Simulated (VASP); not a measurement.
Energy against volume of TlBr (CsCl type). Computed with rev-vdW-DF2, VASP's PBE PAW potentials (set 64) (plane waves; VASP). Numerical set-up: 520 eV cut-off, 7×7×7 Γ-centred mesh, Gaussian smearing of 0.050 eV, potentials Tl_d Br.

```json
[
 {"V (Å³/atom)": "30.400", "E (eV/atom)": "-0.66898"},
 {"V (Å³/atom)": "31.340", "E (eV/atom)": "-0.67136"},
 {"V (Å³/atom)": "32.280", "E (eV/atom)": "-0.66939"},
 {"V (Å³/atom)": "33.220", "E (eV/atom)": "-0.66379"}
]
```

Task: Fit these four points and predict the energy of the run at 29.459 Å³/atom.

Result: A cubic in V^(−2/3), the third-order Birch-Murnaghan form, passes through the four points with V0 = 31.36 Å³/atom and B0 = 25 GPa, and gives -0.6614 eV/atom there. The run gave -0.6614 eV/atom, +0.0 meV/atom from the fit; all five points give B0 = 25 GPa.

The compound is TlBr in the CsCl type structure. It was relaxed first.
